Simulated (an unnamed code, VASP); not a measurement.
# WS2 (2H WS2 monolayer) in two plane-wave programs

Wanted: the spread between two codes on one cell, functional and k mesh. Of the first pair: The structure shown is the start of the unnamed-code relaxation below; VASP solves that cell, so the two are compared at the walk's first step.

Method: plane waves, with VASP 6.6.1 beside it; PBE, in the unnamed code.

**1. The structure**

The cell holds 3 atoms: 1 W and 2 S. Cell: a = 3.402 Å, b = 3.402 Å, c = 16.460 Å, α = 90.0°, β = 90.0°, γ = 120.0°. As first built, before any earlier steps moved the atoms or strained the cell (in the runner's words): own sheet built from covalent radii; start for a relaxation. Vacuum lies along c.

**2. The unnamed code: relaxation, PBE**

The unnamed code runs on its PAW soft_1 files.

The two programs are compared at the cell with which this relaxation starts, whose forces are those of its first step.

Input file input.yaml:

```yaml
crystal:
  lattice:
    - [3.40158, 0.0, 0.0]
    - [-1.70079, 2.945855, 0.0]
    - [0.0, 0.0, 16.46]
  atoms:
    - { symbol: W, position: [0.0, 0.0, 0.5] }
    - { symbol: S, position: [0.33333333, 0.66666667, 0.60504673] }
    - { symbol: S, position: [0.33333333, 0.66666667, 0.39495327] }
kpoints:
  mp_grid: { grid: [6, 6, 1] }
scf:
  occupations: { method: fermi_dirac, width: 0.05 }
  max_iter: 100
  lower_state_search: "off"
hamiltonian:
  xc: pbe
  pseudopotentials: { kind: paw, paw: { folder: soft_1 } }
relax:
  adjacent_minimum: "off"
  f_tol: 0.05
  max_steps: 40
  cell: { fix: [c, alpha, beta] }
```

Run with:

```bash
$ dft run input.yaml --threads 4 --pin off --max-ram 10240MiB --backend cpu --events-out ev --progress --plain --runs-dir out
```

Numbers of over 12 decimals in the logs are rounded to 6 here.

Output:

```text
Engine: dft, x86_64-unknown-linux-gnu
Pseudopotentials: kind: paw
Pseudopotential: W, paw, valence charge 14, recommended cutoff 420 eV (normal), soft_1/W.paw
Pseudopotential: S, paw, valence charge 6, recommended cutoff 420 eV (normal), soft_1/S.paw
Functional definition: PBE
  parameter kappa = 0.804
  parameter beta = 0.066725
  exchange = pbe_x(kappa = kappa, mu = beta*pi^2/3)
  correlation = pbe_c(beta = beta)
Crystal: 3 atoms, lattice volume = 164.938 Å³
Basis set: ecut = 420 eV, 3235 PW (Γ), exchange–correlation on 48×48×240 points (8 copies of the dense FFT grid, shifted against one another)
Bands: 17, of which v1, the nominal top of the filled ones, is band 13 counted from 1 (12 counted from 0)
Symmetry: 12 space group operations
Space group: P-6m2 (ITA 187), of the structure as read, at distance tolerance 5.5e-5 Å
k-points: 7 of 36 (time reversal used)
Non-local potential: W, projectors of the file, l = 0: 3, l = 1: 2, l = 2: 2, l = 3: 1
Non-local potential: S, projectors of the file, l = 0: 2, l = 1: 2, l = 2: 1
PAW form: soft (Blöchl's): semilocal exchange-correlation on the pseudo side does not see the compensation charge
PAW one-centre angular grid: W, 590 points (default); XC on 64 Gauss nodes
PAW one-centre angular grid: S, 110 points (default); XC on 64 Gauss nodes
Initial density: superposition of atomic densities (neutral atoms: chi_scale 0, normalization atom)
Initial wavefunctions: pseudopotential atomic-orbital guess
Functional: x = pbe(κ = 0.804, μ = 0.219515), c = pbe(β = 0.066725)
SCF iter   1: F=—  HF=-12191.930432 eV  |F-HF|=—  |Δ(HF+E_count)|=         —  Δρ=3.19e-2  dr2=2.81e0  ethr=3.10e-3  ⟨swp⟩=10.0  Hψ=830  notcnv=0
preconditioner: auto → none  [insulator: Δε(μ)=1.436 eV  Ē_g=7.796 eV  σ=0.050 eV  W_gap=1.00  n_scr=10 (ndim 8)  ℏωp=12.3 eV  f_vac=0.572  D(μ)=0.00/eV (n_scr^D=0)  ε∞_Penn≈3.5]
SCF iter   2: F=—  HF=-12192.912018 eV  |F-HF|=—  |Δ(HF+E_count)|=   9.82e-1  Δρ=4.79e-2  dr2=1.33e1  ethr=3.10e-3  ⟨swp⟩=4.1  Hψ=370  notcnv=0  recentre
SCF iter   3: F=—  HF=-12191.532745 eV  |F-HF|=—  |Δ(HF+E_count)|=    1.38e0  Δρ=1.86e-2  dr2=9.84e-1  ethr=3.10e-3  ⟨swp⟩=3.9  Hψ=315  notcnv=0
SCF iter   4: F=—  HF=-12191.375860 eV  |F-HF|=—  |Δ(HF+E_count)|=   1.57e-1  Δρ=4.85e-3  dr2=2.01e-2  ethr=3.10e-3  ⟨swp⟩=2.6  Hψ=225  notcnv=0
SCF iter   5: F=—  HF=-12191.376455 eV  |F-HF|=—  |Δ(HF+E_count)|=   5.95e-4  Δρ=1.45e-3  dr2=7.00e-3  ethr=7.73e-5  ⟨swp⟩=2.6  Hψ=249  notcnv=0
SCF iter   6: F=—  HF=-12191.375206 eV  |F-HF|=—  |Δ(HF+E_count)|=   1.25e-3  Δρ=1.47e-4  dr2=2.86e-5  ethr=2.69e-5  ⟨swp⟩=2.7  Hψ=177  notcnv=0
SCF iter   7: F=—  HF=-12191.375131 eV  |F-HF|=—  |Δ(HF+E_count)|=   7.53e-5  Δρ=3.73e-5  dr2=1.87e-6  ethr=1.10e-7  ⟨swp⟩=3.1  Hψ=259  notcnv=0
SCF iter   8: F=-12191.375131 eV  HF=-12191.375131 eV  |F-HF|=4.88e-8  |Δ(HF+E_count)|=   1.04e-7  Δρ=7.03e-6  dr2=8.17e-8  ethr=3.85e-10  ⟨swp⟩=4.7  Hψ=576  notcnv=0
SCF 1 converged in 8 iterations: F = -12191.375131 eV  dr2 = 8.17e-8
  greatest PAW one-centre occupation: 0.999 electrons in one spin orbital (limit 2), on the W atom at site 0 (counted from 0), in its partial waves of l = 0
relax step   1: F+E_penalty+E_count = -12191.37513101 eV  Δ(F+E_penalty+E_count) = +0.000e0 eV  max|allowed force component| = 3.095e0 eV/Å  Δτ_max = 0.0000 Å  P = -8.850 GPa  Ω = 164.938 Å³  fix = [c, alpha, beta]  reactions: c -10.397 GPa  (8 SCF iters, dr2 threshold 1.00e-7 eV, accepted)
[...]
relax step   3: F+E_penalty+E_count = -12192.52582574 eV  Δ(F+E_penalty+E_count) = -1.941e-1 eV  max|allowed force component| = 3.130e-1 eV/Å  Δτ_max = 0.0270 Å  P = +0.977 GPa  Ω = 143.458 Å³  energy of the carried Pulay correction = +1.419e-3 eV  fix = [c, alpha, beta]  reactions: c +1.090 GPa  (6 SCF iters, dr2 threshold 3.00e-7 eV, accepted)
[...]
relax step   4: F+E_penalty+E_count = -12192.53225173 eV  Δ(F+E_penalty+E_count) = -6.426e-3 eV  max|allowed force component| = 1.018e-1 eV/Å  Δτ_max = 0.0149 Å  P = -0.239 GPa  Ω = 144.988 Å³  energy of the carried Pulay correction = +1.311e-3 eV  fix = [c, alpha, beta]  reactions: c -0.356 GPa  (6 SCF iters, dr2 threshold 3.00e-7 eV, accepted)
[...]
relax step   5: F+E_penalty+E_count = -12192.53281652 eV  Δ(F+E_penalty+E_count) = -5.648e-4 eV  max|allowed force component| = 1.436e-3 eV/Å  Δτ_max = 0.0050 Å  P = -0.011 GPa  Ω = 144.892 Å³  energy of the carried Pulay correction = +1.318e-3 eV  fix = [c, alpha, beta]  reactions: c +0.003 GPa  (5 SCF iters, dr2 threshold 3.00e-7 eV, accepted)
[...]
relax step   6: F+E_penalty+E_count = -12192.53141878 eV  Δ(F+E_penalty+E_count) = +1.398e-3 eV  max|allowed force component| = 2.184e-3 eV/Å  Δτ_max = 0.0000 Å  P = -0.010 GPa  Ω = 144.892 Å³  fix = [c, alpha, beta]  reactions: c +0.008 GPa  stress off target by 1.87e-2 GPa on what of the cell is left free  SCF on the basis re-selected at this cell (its energy is not comparable with the rows above)  (7 SCF iters)
basis re-selected at this cell: Δ(F+E_penalty+E_count) = +1.398e-3 eV, ΔP = +0.001 GPa vs the last step (what re-selecting the basis moved, of the pressure what is left beyond the Pulay correction that the steps carried, after the strain that the cell walked since its last selection, with what the two solves' SCF thresholds leave and, on support functions, any second-order correction that the steps lacked; it is no m [...]
SCF converged after 7 iterations
Free energy (F): -12192.531419 eV
Harris-Foulkes:  -12192.531419 eV  (|F-HF|=1.82e-12)
Internal energy: -12192.531419 eV  (E = F + TS)
E sigma→0 (E₀):  -12192.531419 eV
Fermi energy:    1.349532 eV
--- Per-component energies (eV) ---
  E_band       = -462.220125
  E_kinetic    = 632.861660
  E_local      = -11751.723336  (includes V_loc(G=0)·N_el)
  E_nonlocal   = 43.733345
  E_hartree    = 5595.350977
  E_xc         = -445.384012
  E_vxc        = -396.664012  (∫ρ·V_xc dr)
  E_paw        = -9794.593860  (= ΣΔE_a)
  E_vpaw       = -181.129785  (= ΣTr[D̂ρ^β])
  E_aug_tail   = 0.000154  (compensation charges beyond the density's cutoff)
  E_ewald      = 3527.223653
  E_smearing   = -0.000000  (= −TS)
  E_closure    = -0.000000  (closes the sum)
  Σ components = -12192.531419   (vs F -12192.531419, Δ=0.00e0)
--- Forces (eV/Å), atoms counted from 1 ---
  atom   1  W      0.00000000     0.00000000     0.00000000
  atom   2  S      0.00000000    -0.00000000     0.00218368
  atom   3  S      0.00000000    -0.00000000    -0.00218368
  max |Σ_I F_I| component: 2.08e-17 eV/Å
--- Stress (GPa, compression-positive) ---
       -0.018715      -0.000000       0.000000
        0.000000      -0.018715      -0.000000
        0.000000      -0.000000       0.007726
  P = ⅓ Tr σ = -0.0099 GPa (-0.099 kbar)
--- Relaxed structure (5 steps of the walk, 5 accepted, 1 SCFs on fresh bases) ---
  F+E_penalty+E_count = -12192.53141878 eV   max|allowed force component| = 2.184e-3 eV/Å   (the final SCF, on the basis selected at the relaxed cell)
  cell:  # Å, volume = 144.8917 Å³
    - [3.188170, 0, 0]
    - [-1.594085, 2.761036, 0]
    - [0, 0, 16.46]
  atoms:
    - { symbol: W, position: [3.7007434429898774e-17, 3.2895496857430816e-17, 0.500000] }
    - { symbol: S, position: [0.333333, 0.666667, 0.595446] }
    - { symbol: S, position: [0.333333, 0.666667, 0.404554] }
```

Elapsed: 4.1 s, on 4 threads of Intel Xeon Platinum 8375C at 2.90GHz (Ice Lake), shared host; peak memory 0.45 GiB.

**3. VASP: single point, PBE, start cell, pair 1**

The same cell, functional, mesh and smearing now go to VASP, with its own data sets.

Lines of VASP's logs that name or quote its potential files are left out.

Input file INCAR:

```
SYSTEM = WS2
PREC = Accurate
ENCUT = 520
EDIFF = 1E-06
NELM = 120
ISMEAR = -1
SIGMA = 0.05
LREAL = .FALSE.
ALGO = Normal
GGA = PE
NBANDS = 15
LASPH = .TRUE.
LORBIT = 11
LWAVE = .FALSE.
LCHARG = .FALSE.
ISIF = 2
GGA_COMPAT = .FALSE.
EFERMI = MIDGAP
```

Input file POSCAR:

```
WS2
1.0
    3.4015800000      0.0000000000      0.0000000000
   -1.7007900000      2.9458550000      0.0000000000
    0.0000000000      0.0000000000     16.4600000000
W S
1 2
Direct
    0.0000000000      0.0000000000      0.5000000000
    0.3333333333      0.6666666667      0.6050467193
    0.3333333333      0.6666666667      0.3949532807
```

Input file KPOINTS:

```
Automatic mesh
0
Gamma
6 6 1
0 0 0
```

Potentials, in the order of the species: W and S (PBE family, release 64).

Run with:

```bash
$ mpirun -np 1 vasp_std
```

Output:

```text
[banner, memory and clock lines left out]
running    1 mpi-ranks, on    1 nodes
 distrk:  each k-point on    1 cores,    1 groups
 distr:  one band on    1 cores,    1 groups

 POSCAR found type information on POSCAR W S
 POSCAR found :  2 types and       3 ions
 LDA part: xc-table for (Slater+PW92), standard interpolation
 POSCAR, INCAR and KPOINTS ok, starting setup
 FFT: planning ... GRIDC
 FFT: planning ... GRID_SOFT
 FFT: planning ... GRID
 WAVECAR not read
 entering main loop
       N       E                     dE             d eps       ncg     rms          rms(c)
DAV:   1     0.106725670311E+03    0.10673E+03   -0.63448E+03   210   0.906E+02
DAV:   2    -0.107375028907E+02   -0.11746E+03   -0.11188E+03   337   0.175E+02
DAV:   3    -0.243953497654E+02   -0.13658E+02   -0.13495E+02   294   0.649E+01
DAV:   4    -0.246916903695E+02   -0.29634E+00   -0.29553E+00   259   0.116E+01
DAV:   5    -0.246996529022E+02   -0.79625E-02   -0.79618E-02   310   0.183E+00    0.175E+01
DAV:   6    -0.230807812051E+02    0.16189E+01   -0.65074E+00   313   0.180E+01    0.799E+00
DAV:   7    -0.226965705257E+02    0.38421E+00   -0.25422E+00   254   0.133E+01    0.531E+00
DAV:   8    -0.225028367419E+02    0.19373E+00   -0.39498E-01   252   0.489E+00    0.701E-01
DAV:   9    -0.225047440186E+02   -0.19073E-02   -0.45793E-02   280   0.144E+00    0.375E-01
DAV:  10    -0.225031504364E+02    0.15936E-02   -0.17790E-03   280   0.311E-01    0.191E-01
DAV:  11    -0.225023562556E+02    0.79418E-03   -0.16129E-03   280   0.226E-01    0.508E-02
DAV:  12    -0.225022184826E+02    0.13777E-03   -0.27241E-04   280   0.101E-01    0.578E-02
DAV:  13    -0.225021903315E+02    0.28151E-04   -0.70901E-05   280   0.436E-02    0.432E-02
DAV:  14    -0.225021917407E+02   -0.14092E-05   -0.25930E-05   231   0.323E-02    0.215E-02
DAV:  15    -0.225022301019E+02   -0.38361E-04   -0.33615E-05   224   0.258E-02    0.149E-02
DAV:  16    -0.225022755438E+02   -0.45442E-04   -0.40473E-06   252   0.108E-02    0.587E-03
DAV:  17    -0.225023293498E+02   -0.53806E-04   -0.77675E-06   273   0.164E-02    0.555E-03
DAV:  18    -0.225023472637E+02   -0.17914E-04   -0.98431E-07   190   0.717E-03    0.468E-03
DAV:  19    -0.225023710653E+02   -0.23802E-04   -0.13145E-06   235   0.438E-03    0.321E-03
DAV:  20    -0.225023751835E+02   -0.41182E-05   -0.24149E-07   196   0.319E-03    0.149E-03
DAV:  21    -0.225023777554E+02   -0.25718E-05   -0.18215E-07   183   0.241E-03    0.124E-03
DAV:  22    -0.225023780277E+02   -0.27231E-06   -0.27681E-08   189   0.898E-04
   1 F= -.22502378E+02 E0= -.22502378E+02  d E =-.153355E-06
```

OUTCAR, selected parts (step 3):

```text
ion  position               nearest neighbor table
   1  0.000  0.000  0.500-   2 2.62   3 2.62   2 2.62   3 2.62   2 2.62   3 2.62
   2  0.333  0.667  0.605-   1 2.62   1 2.62   1 2.62
   3  0.333  0.667  0.395-   1 2.62   1 2.62   1 2.62

  LATTYP: Found a hexagonal cell.
 ALAT       =     3.4015800000
 C/A-ratio  =     4.8389277924

 Subroutine GETGRP returns: Found 12 space group operations
 (whereof 12 operations were pure point group operations)

The static configuration has the point symmetry D_3h.

 Found      7 irreducible k-points:

   k-points           NKPTS =      7   k-points in BZ     NKDIM =      7   number of bands    NBANDS=     15

   dimension x,y,z NGX =    28 NGY =   28 NGZ =  126
   dimension x,y,z NGXF=    56 NGYF=   56 NGZF=  252

   ENCUT  =  520.0 eV  38.22 Ry    6.18 a.u.   6.32  6.32 30.60*2*pi/ulx,y,z

   NELECT =      18.0000    total number of electrons

 k-points in reciprocal lattice and weights: Automatic mesh
   0.00000000  0.00000000  0.00000000       0.028
   0.16666667  0.00000000  0.00000000       0.167
   0.33333333  0.00000000  0.00000000       0.167
   0.50000000  0.00000000  0.00000000       0.083
   0.16666667  0.16666667  0.00000000       0.167
   0.33333333  0.16666667  0.00000000       0.333
   0.33333333  0.33333333  0.00000000       0.056

 average (electrostatic) potential at core
       1 -48.4211       2 -93.4061       3 -93.4061

 E-fermi :  -1.2823

 k-point     1 :       0.0000    0.0000    0.0000
  band No.  band energies     occupation
    ...
      5      -4.0931      2.00000
      6      -3.9192      2.00000
      7      -3.2545      2.00000
      8      -3.2545      2.00000
      9      -2.1604      2.00000
     10       0.0858      0.00000
     11       0.0858      0.00000
     12       0.2181      0.00000
     13       0.2181      0.00000
     14       1.9931      0.00000
    ...

 k-point     2 :       0.1667    0.0000    0.0000
  band No.  band energies     occupation
    ...
      5      -4.5310      2.00000
      6      -3.8146      2.00000
      7      -3.7038      2.00000
      8      -3.3822      2.00000
      9      -2.3961      2.00000
     10      -0.3059      0.00000
     11      -0.0951      0.00000
     12       0.1139      0.00000
     13       0.6526      0.00000
     14       3.0140      0.00000
    ...

 k-point     3 :       0.3333    0.0000    0.0000
  band No.  band energies     occupation
    ...
      5      -5.6322      2.00000
      6      -4.3655      2.00000
      7      -3.8767      2.00000
      8      -3.3096      2.00000
      9      -2.9003      2.00000
     10      -0.1437      0.00000
     11      -0.0868      0.00000
     12       0.7452      0.00000
     13       1.2006      0.00000
     14       3.4631      0.00000
    ...

  Total       -8.5989251     -8.5989269    -11.0358770      0.0000000      0.0000000     -0.0000000
  in kB      -83.5281495    -83.5281669   -107.2001877      0.0000000      0.0000000     -0.0000000
  external PRESSURE =     -91.4188347 kB  Pullay stress =       0.0000000 kB

  energy-cutoff  :      520.00
  volume of cell :      164.94
      direct lattice vectors                 reciprocal lattice vectors
     3.401580000  0.000000000  0.000000000     0.293981032  0.169730010  0.000000000
    -1.700790000  2.945855000  0.000000000     0.000000000  0.339460021  0.000000000
     0.000000000  0.000000000 16.460000000     0.000000000  0.000000000  0.060753341

 POSITION                                       TOTAL-FORCE (eV/Angst)
 -----------------------------------------------------------------------------------
      0.00000      0.00000      8.23000        -0.000000      0.000000      0.000000
     -0.00000      1.96390      9.95907         0.000000     -0.000000     -3.184821
     -0.00000      1.96390      6.50093         0.000000      0.000000      3.184821
 -----------------------------------------------------------------------------------
    total drift:                                0.000000     -0.000001     -0.000000

  FREE ENERGIE OF THE ION-ELECTRON SYSTEM (eV)
  ---------------------------------------------------
  free  energy   TOTEN  =       -22.5023780277 eV

  energy  without entropy=      -22.5023778743  energy(sigma->0) =      -22.50237795

 total charge
# of ion       s       p       d       tot
------------------------------------------
    1        0.463   0.474   3.772   4.709
    2        1.364   2.242   0.000   3.606
    3        1.364   2.242   0.000   3.606
--------------------------------------------------
tot          3.191   4.957   3.772  11.921

[... 3 further parts left out ...]
```

This run has no spin polarisation, so a moment on W, if there is one, isn't seen. The data set W keeps the semicore shell frozen, which is cheaper and a little less accurate.

[end of part 1 of 2]

[Lines on the potential files, build, host, timing and source positions are cut from VASP's logs without a mark.]

[Logs are printed without paths, hosts, clocks, repeated set-up lines and the standing remarks that a program may print on its own settings, such as how far it seeks lower states.]

[Hosts, paths, dates, database ids (printed as entryN), source tags and the programs' standing remarks are cut or masked in the printed files.]

[VASP runs that did not converge can be left out without a line of their own.]
